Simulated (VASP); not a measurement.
Computed with PBE GGA, VASP's PBE PAW potentials (set 64) (plane waves; VASP).

The input files of a VASP run:

### INCAR
```
LWAVE  =  F
LCHARG  =  F
PREC  =  Accurate
MAGMOM  =  6*4.0
SYSTEM  =  Pm
IDIPOL  =  3
NELM  =  100
EDIFF  =  1E-08   # SCF stop (eV)
LMAXMIX  =  6   # l cut-off of mixed one-centre charges
ENCUT  =  300   # plane-wave cut-off (eV)
ISIF  =  2
ALGO  =  Normal   # blocked Davidson
GGA  =  PE
LASPH  =  T
ISPIN  =  2   # spin-polarised
DIPOL  =  0.5 0.5 0.5
LORBIT  =  11
LREAL  =  F   # projection in real space or not
ISMEAR  =  0
SIGMA  =  0.2
LDIPOL  =  T
```

KPOINTS:
```
Regular mesh
0
Gamma
 5 3 1
0 0 0
```

POSCAR:
```
Pm
1
    3.6290010000     0.0000000000     0.0000000000
   -1.8145000000     6.6778130000     0.0000000000
    0.0000000000     0.0000000000    22.0081000000
Pm
6
Direct
  0.6831040000   0.1479060000   0.3927900000
  1.0067530000   0.6408250000   0.3608140000
  0.1145820000   0.9004350000   0.5088350000
  0.3925820000   0.4350060000   0.4869350000
  0.5327990000   0.7015470000   0.6394760000
  0.7799790000   0.1938750000   0.6111510000
```

POTCAR, in this order: Pm (PBE.64 set). Program: vasp_std.

The resulting files:

### OUTCAR
```
 ion  position               nearest neighbor table
   1  0.683  0.148  0.393-   4 3.23   2 3.38   3 3.44   4 3.49
   2  0.007  0.641  0.361-   1 3.38
   3  0.115  0.900  0.509-   1 3.44   6 3.46   6 3.53
   4  0.393  0.435  0.487-   1 3.23   1 3.49
   5  0.533  0.702  0.639-   6 3.35
   6  0.780  0.194  0.611-   5 3.35   3 3.46   3 3.53
  LATTYP: Found a base centered orthorhombic cell.
 ALAT       =     3.6290010000
 B/A-ratio  =     3.6802486414
 C/A-ratio  =     6.0645064578
 Subroutine PRICEL returns:
 Original cell was already a primitive cell.
 Subroutine GETGRP returns: Found  1 space group operations
The static configuration has the point symmetry C_1 .
The dynamic configuration has the point symmetry C_1 .
The overall configuration has the point symmetry C_1 .
 Subroutine INISYM returns: Found  1 space group operations
 Subroutine IBZKPT returns following result:
 Found      8 irreducible k-points:

 Following reciprocal coordinates:
            Coordinates               Weight
  0.000000  0.000000  0.000000      1.000000
  0.200000  0.000000  0.000000      2.000000
  0.400000  0.000000  0.000000      2.000000
  0.000000  0.333333  0.000000      2.000000
  0.200000  0.333333  0.000000      2.000000
  0.400000  0.333333  0.000000      2.000000
 -0.400000  0.333333  0.000000      2.000000
 -0.200000  0.333333  0.000000      2.000000
   k-points           NKPTS =      8   k-points in BZ     NKDIM =      8   number of bands    NBANDS=     66
   number of dos      NEDOS =    301   number of ions     NIONS =      6
   total plane-waves  NPLWV = 120960
   dimension x,y,z NGX =    24 NGY =   40 NGZ =  126
   dimension x,y,z NGXF=    48 NGYF=   80 NGZF=  252
   ions per type =               6
   PREC   = accura    normal or accurate (medium, high low for compatibility)
   ISTART =      0    job   : 0-new  1-cont  2-samecut
   ICHARG =      2    charge: 1-file 2-atom 10-const
...
```

**OSZICAR**
```
...
DAV:  12    -0.451208085327E+02    0.64988E+01   -0.30878E+01  4056   0.201E+01    0.704E+01
DAV:  13    -0.704037492149E+02   -0.25283E+02   -0.10596E+02  3672   0.461E+01    0.113E+02
DAV:  14    -0.539742407562E+02    0.16430E+02   -0.18291E+02  3680   0.562E+01    0.669E+01
DAV:  15    -0.589810459686E+02   -0.50068E+01   -0.72008E+01  3928   0.420E+01    0.858E+01
DAV:  16    -0.546163344086E+02    0.43647E+01   -0.32149E+01  3656   0.330E+01    0.731E+01
DAV:  17    -0.495202664695E+02    0.50961E+01   -0.77468E+01  3840   0.336E+01    0.807E+01
DAV:  18    -0.418160909829E+02    0.77042E+01   -0.41512E+01  3752   0.213E+01    0.658E+01
DAV:  19    -0.435043934643E+02   -0.16883E+01   -0.14652E+01  3584   0.139E+01    0.691E+01
DAV:  20    -0.407726252422E+02    0.27318E+01   -0.88863E+00  4016   0.102E+01    0.629E+01
DAV:  21    -0.448604375773E+02   -0.40878E+01   -0.10519E+01  3472   0.940E+00    0.759E+01
DAV:  22    -0.396607763275E+02    0.51997E+01   -0.95824E+00  3704   0.145E+01    0.525E+01
DAV:  23    -0.399099456250E+02   -0.24917E+00   -0.12610E+01  3696   0.144E+01    0.665E+01
DAV:  24    -0.403225734729E+02   -0.41263E+00   -0.42359E+00  3840   0.581E+00    0.658E+01
DAV:  25    -0.411688293291E+02   -0.84626E+00   -0.13051E+01  3336   0.105E+01    0.577E+01
DAV:  26    -0.389283265446E+02    0.22405E+01   -0.12531E+01  3896   0.119E+01    0.207E+01
DAV:  27    -0.397937032575E+02   -0.86538E+00   -0.58313E+00  4008   0.620E+00    0.229E+01
DAV:  28    -0.402156456071E+02   -0.42194E+00   -0.38962E+00  3664   0.596E+00    0.285E+01
DAV:  29    -0.402314475445E+02   -0.15802E-01   -0.26826E+00  3730   0.564E+00    0.238E+01
DAV:  30    -0.403381843508E+02   -0.10674E+00   -0.64282E-01  3640   0.211E+00    0.241E+01
DAV:  31    -0.403710181159E+02   -0.32834E-01   -0.39947E-01  3776   0.203E+00    0.243E+01
DAV:  32    -0.402900265458E+02    0.80992E-01   -0.30144E-01  3920   0.166E+00    0.244E+01
DAV:  33    -0.403504936226E+02   -0.60467E-01   -0.13068E-01  3720   0.973E-01    0.252E+01
DAV:  34    -0.403110944061E+02    0.39399E-01   -0.12758E-01  3544   0.123E+00    0.255E+01
DAV:  35    -0.403328805531E+02   -0.21786E-01   -0.50420E-02  3856   0.486E-01    0.256E+01
DAV:  36    -0.403407131244E+02   -0.78326E-02   -0.30402E-02  3824   0.225E-01    0.257E+01
DAV:  37    -0.403441930344E+02   -0.34799E-02   -0.22310E-02  3880   0.150E-01    0.257E+01
DAV:  38    -0.402853719666E+02    0.58821E-01   -0.11165E-01  3568   0.128E+00    0.268E+01
DAV:  39    -0.402131293225E+02    0.72243E-01   -0.15450E-01  3816   0.134E+00    0.265E+01
DAV:  40    -0.402386523037E+02   -0.25523E-01   -0.43568E-02  3672   0.593E-01    0.264E+01
DAV:  41    -0.402272209359E+02    0.11431E-01   -0.87846E-02  3352   0.981E-01    0.259E+01
DAV:  42    -0.402404088212E+02   -0.13188E-01   -0.28135E-02  3672   0.443E-01    0.261E+01
DAV:  43    -0.402758517668E+02   -0.35443E-01   -0.25115E-02  3544   0.559E-01    0.263E+01
DAV:  44    -0.402024918685E+02    0.73360E-01   -0.31815E-02  3600   0.600E-01    0.261E+01
DAV:  45    -0.402193512553E+02   -0.16859E-01   -0.13714E-02  3360   0.262E-01    0.260E+01
DAV:  46    -0.402857958906E+02   -0.66445E-01   -0.32639E-02  3208   0.569E-01    0.261E+01
DAV:  47    -0.402923835363E+02   -0.65876E-02   -0.31916E-02  3704   0.500E-01    0.262E+01
DAV:  48    -0.402565135385E+02    0.35870E-01   -0.22140E-02  3344   0.487E-01    0.262E+01
DAV:  49    -0.402098031008E+02    0.46710E-01   -0.66640E-02  3616   0.809E-01    0.260E+01
DAV:  50    -0.402314576182E+02   -0.21655E-01   -0.21357E-02  3374   0.358E-01    0.260E+01
DAV:  51    -0.462257151584E+02   -0.59943E+01   -0.31573E+01  3320   0.250E+01    0.906E+01
DAV:  52    -0.462761785513E+02   -0.50463E-01   -0.13295E+01  3936   0.188E+01    0.852E+01
DAV:  53    -0.470789678956E+02   -0.80279E+00   -0.62905E+00  4064   0.102E+01    0.753E+01
DAV:  54    -0.475042275856E+02   -0.42526E+00   -0.28492E+00  3822   0.561E+00    0.714E+01
DAV:  55    -0.473370947281E+02    0.16713E+00   -0.19221E+00  3672   0.514E+00    0.691E+01
DAV:  56    -0.454842394437E+02    0.18529E+01   -0.46883E+00  3688   0.994E+00    0.603E+01
DAV:  57    -0.441265870296E+02    0.13577E+01   -0.29183E+00  3840   0.623E+00    0.506E+01
DAV:  58    -0.431777866006E+02    0.94880E+00   -0.28923E+00  3848   0.673E+00    0.461E+01
DAV:  59    -0.417816410121E+02    0.13961E+01   -0.17766E+00  3920   0.630E+00    0.415E+01
DAV:  60    -0.409827533423E+02    0.79889E+00   -0.16542E+00  3816   0.568E+00    0.388E+01
DAV:  61    -0.355745571543E+02    0.54082E+01   -0.12796E+01  3712   0.226E+01    0.279E+01
DAV:  62    -0.347707688601E+02    0.80379E+00   -0.56960E+00  3888   0.958E+00    0.238E+01
DAV:  63    -0.341958743529E+02    0.57489E+00   -0.17209E+00  3816   0.438E+00    0.217E+01
DAV:  64    -0.338226028098E+02    0.37327E+00   -0.19709E+00  3856   0.478E+00    0.237E+01
DAV:  65    -0.339888477008E+02   -0.16624E+00   -0.46322E-01  3704   0.230E+00    0.237E+01
DAV:  66    -0.398352354573E+02   -0.58464E+01   -0.65644E+00  3664   0.134E+01    0.325E+01
DAV:  67    -0.400906063703E+02   -0.25537E+00   -0.12572E+00  3968   0.518E+00    0.324E+01
DAV:  68    -0.400139139183E+02    0.76692E-01   -0.10700E+00  4008   0.356E+00    0.314E+01
DAV:  69    -0.399857124960E+02    0.28201E-01   -0.11622E+00  3872   0.399E+00    0.317E+01
DAV:  70    -0.398429853330E+02    0.14273E+00   -0.14619E+00  3856   0.446E+00    0.305E+01
DAV:  71    -0.415213054029E+02   -0.16783E+01   -0.83545E+00  3800   0.109E+01    0.362E+01
DAV:  72    -0.408328781314E+02    0.68843E+00   -0.44174E+00  3936   0.100E+01    0.323E+01
DAV:  73    -0.404531951517E+02    0.37968E+00   -0.80049E-01  3912   0.401E+00    0.288E+01
DAV:  74    -0.393338781271E+02    0.11193E+01   -0.76812E-01  3736   0.456E+00    0.250E+01
DAV:  75    -0.378280196826E+02    0.15059E+01   -0.12620E+00  3800   0.522E+00    0.236E+01
DAV:  76    -0.415182628931E+02   -0.36902E+01   -0.80162E+00  3736   0.137E+01    0.384E+01
DAV:  77    -0.396145563994E+02    0.19037E+01   -0.27397E+00  3976   0.828E+00    0.317E+01
DAV:  78    -0.375965363346E+02    0.20180E+01   -0.20569E+00  3848   0.689E+00    0.295E+01
DAV:  79    -0.362461748398E+02    0.13504E+01   -0.85420E-01  3824   0.473E+00    0.293E+01
DAV:  80    -0.347105954136E+02    0.15356E+01   -0.59849E-01  3704   0.336E+00    0.298E+01
DAV:  81    -0.312515825738E+02    0.34590E+01   -0.20361E+00  3824   0.690E+00    0.313E+01
DAV:  82    -0.307300642356E+02    0.52152E+00   -0.71891E-01  4104   0.519E+00    0.349E+01
DAV:  83    -0.302475482041E+02    0.48252E+00   -0.81161E-02  3928   0.160E+00    0.344E+01
DAV:  84    -0.270947156838E+02    0.31528E+01   -0.11207E+00  3904   0.590E+00    0.400E+01
DAV:  85    -0.248255140593E+02    0.22692E+01   -0.66088E-01  4064   0.388E+00    0.442E+01
DAV:  86    -0.386959215234E+02   -0.13870E+02   -0.15452E+01  3880   0.181E+01    0.270E+01
DAV:  87    -0.396323417423E+02   -0.93642E+00   -0.28760E+00  4016   0.790E+00    0.276E+01
DAV:  88    -0.395658598962E+02    0.66482E-01   -0.10572E+00  3920   0.488E+00    0.268E+01
DAV:  89    -0.399969417650E+02   -0.43108E+00   -0.10291E+00  3840   0.471E+00    0.271E+01
DAV:  90    -0.397440701871E+02    0.25287E+00   -0.16294E+00  3904   0.572E+00    0.235E+01
DAV:  91    -0.404952353224E+02   -0.75117E+00   -0.10174E+00  3832   0.419E+00    0.220E+01
DAV:  92    -0.404986025870E+02   -0.33673E-02   -0.39754E-01  3640   0.174E+00    0.220E+01
DAV:  93    -0.404153425696E+02    0.83260E-01   -0.11804E-01  3720   0.893E-01    0.217E+01
DAV:  94    -0.403919362135E+02    0.23406E-01   -0.12808E-01  3936   0.113E+00    0.216E+01
DAV:  95    -0.405688714526E+02   -0.17694E+00   -0.32743E-01  3872   0.284E+00    0.230E+01
DAV:  96    -0.408957687187E+02   -0.32690E+00   -0.54152E+00  3776   0.107E+01    0.280E+01
DAV:  97    -0.411970342501E+02   -0.30127E+00   -0.14640E+00  3984   0.547E+00    0.274E+01
DAV:  98    -0.410944791824E+02    0.10256E+00   -0.40959E-01  3904   0.240E+00    0.275E+01
DAV:  99    -0.410248789800E+02    0.69600E-01   -0.20473E-01  3856   0.135E+00    0.265E+01
DAV: 100    -0.411011256325E+02   -0.76247E-01   -0.13951E-01  3896   0.127E+00
   1 F= -.41101126E+02 E0= -.40779421E+02  d E =-.643410E+00  mag=    24.1892
```

OUTCAR:
```
------------------------ aborting loop EDIFF was not reached (unconverged)  ----------------------------
  FORCE on cell =-STRESS in cart. coord.  units (eV):
  Direction    XX          YY          ZZ          XY          YZ          ZX
  --------------------------------------------------------------------------------------
  Total      227.6223833    200.3397544    156.1098986      8.0037241    -17.5884801     -1.0092822
  in kB      683.7882864    601.8299930    468.9614372     24.0435617    -52.8366170     -3.0319310
  external PRESSURE =     584.8599055 kB  Pullay stress =       0.0000000 kB
  volume of cell :      533.34
      direct lattice vectors                 reciprocal lattice vectors
     3.629001000  0.000000000  0.000000000     0.275557929  0.074874792  0.000000000
    -1.814500000  6.677813000  0.000000000     0.000000000  0.149749626  0.000000000
     0.000000000  0.000000000 22.008100000     0.000000000  0.000000000  0.045437816
 POSITION                                       TOTAL-FORCE (eV/Angst)
 -----------------------------------------------------------------------------------
      2.21061      0.98769      8.64456         0.126270      0.274077      0.163053
     -1.13827      4.27931      7.94083         0.062429      0.341040     -0.662327
     -1.21802      6.01294     11.19849        -0.103499     -1.286325      0.443682
      0.63536      2.90489     10.71651        -0.217043      1.215846      1.067435
      0.66057      4.68480     14.07365         0.070965     -0.878980     -0.522195
      2.47876      1.29466     13.45027         0.060878      0.334341     -0.489648
 -----------------------------------------------------------------------------------
    total drift:                               -0.415711      1.225838      3.133044
  FREE ENERGIE OF THE ION-ELECTRON SYSTEM (eV)
  ---------------------------------------------------
  free  energy   TOTEN  =       -41.1011256325 eV

  energy  without entropy=      -40.4577156288  energy(sigma->0) =      -40.77942063

 total charge

# of ion       s       p       d       f       tot
--------------------------------------------------
    1        2.030   5.506   0.445   2.555  10.535
    2        2.041   5.516   0.381   4.838  12.776
    3        2.044   5.516   0.526   4.213  12.299
    4        2.043   5.513   0.526   5.582  13.663
    5        2.044   5.525   0.409   5.514  13.492
    6        2.042   5.522   0.433   4.573  12.570
--------------------------------------------------
tot         12.244  33.098   2.720  27.274  75.336

 magnetization (x)

# of ion       s       p       d       f       tot
--------------------------------------------------
    1        0.000   0.001   0.023   1.711   1.735
    2       -0.004  -0.010   0.138   4.824   4.948
    3       -0.008   0.003   0.140   4.190   4.325
    4       -0.008   0.000   0.114   5.553   5.659
    5       -0.013  -0.011   0.078   5.502   5.557
    6       -0.010  -0.012   0.088   4.557   4.622
--------------------------------------------------
tot         -0.042  -0.029   0.581  26.337  26.847
```
(Selected blocks of OUTCAR.)

File stdout:
```
...
 -----------------------------------------------------------------------------
|                                                                             |
|           W    W    AA    RRRRR   N    N  II  N    N   GGGG   !!!           |
|           W    W   A  A   R    R  NN   N  II  NN   N  G    G  !!!           |
|           W    W  A    A  R    R  N N  N  II  N N  N  G       !!!           |
|           W WW W  AAAAAA  RRRRR   N  N N  II  N  N N  G  GGG   !            |
|           WW  WW  A    A  R   R   N   NN  II  N   NN  G    G                |
|           W    W  A    A  R    R  N    N  II  N    N   GGGG   !!!           |
|                                                                             |
|     The electronic self-consistency was not achieved in the given           |
|     number of steps (NELM). The forces and other quantities evaluated       |
|     might not be reliable so examine the results carefully. If you find     |
|     spurious results, we suggest increasing NELM, if you were close to      |
|     convergence or switching to a different ALGO or adjusting the           |
|     density mixing parameters otherwise.                                    |
|                                                                             |
 -----------------------------------------------------------------------------

 -----------------------------------------------------------------------------
|                                                                             |
|           W    W    AA    RRRRR   N    N  II  N    N   GGGG   !!!           |
|           W    W   A  A   R    R  NN   N  II  NN   N  G    G  !!!           |
|           W    W  A    A  R    R  N N  N  II  N N  N  G       !!!           |
|           W WW W  AAAAAA  RRRRR   N  N N  II  N  N N  G  GGG   !            |
|           WW  WW  A    A  R   R   N   NN  II  N   NN  G    G                |
|           W    W  A    A  R    R  N    N  II  N    N   GGGG   !!!           |
|                                                                             |
|     Your highest band is occupied at some k-points! Unless you are          |
|     performing a calculation for an insulator or semiconductor, without     |
|     unoccupied bands, you have included TOO FEW BANDS!! Please increase     |
|     the parameter NBANDS in file INCAR to ensure that the highest band      |
|     is unoccupied at all k-points. It is always recommended to include      |
|     a few unoccupied bands to accelerate the convergence of                 |
|     molecular-dynamics runs (even for insulators or semiconductors),        |
|     since the presence of unoccupied bands improves wavefunction            |
|     prediction and helps to suppress 'band-crossings'.                      |
|                                                                             |
 -----------------------------------------------------------------------------

   1 F= -.41101126E+02 E0= -.40779421E+02  d E =-.643410E+00  mag=    24.1892
```

Convergence was not reached.

The energy, forces, stress and moments come from a density that was still changing at the last step, so none of them is a usable result. The cell holds a wide vacuum, so values per volume refer to the whole cell.

The cell is a sheet with vacuum, built from a generated structure. VASP warned that the highest band is occupied, so more bands are needed.
